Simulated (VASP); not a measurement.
Data:

```xyz
2
Lattice="0.0000 2.4590 2.4590 2.4590 0.0000 2.4590 2.4590 2.4590 0.0000" Properties=species:S:1:pos:R:3 pbc="T T T"
Eu     0.0000     0.0000     0.0000
O      2.4590     2.4590     2.4590
```

Level of theory: r2SCAN+rVV10, VASP's PBE PAW potentials (set 64) (plane waves; VASP). Settings: 520 eV cut-off, 10×10×10 Γ-centred mesh, tetrahedra with Blöchl corrections, potentials Eu_2 O.

The 4f electrons are frozen in the core of the lanthanide potential, so 4f levels, which can set the real gap, and their magnetism are missing.

Q: Give the energies of bands 5 to 10 at the high-symmetry points, in eV from the valence-band maximum.

A: 
```csv
band,Γ,X,U,L,W
5,-0.10,-0.06,-1.12,-2.66,-1.56
6,-0.10,0.00,-0.77,-1.69,-0.25
7,-0.10,0.00,-0.22,-1.69,-0.25
8,5.40,3.06,4.99,7.36,6.54
9,6.57,9.30,9.03,10.00,6.54
10,6.57,11.69,10.41,10.00,10.16
```

The gap is direct, 3.06 eV, from the valence maximum at X to the conduction minimum at X.

The compound is EuO in the rock salt structure. It was relaxed first, which changed the volume by -12 %.
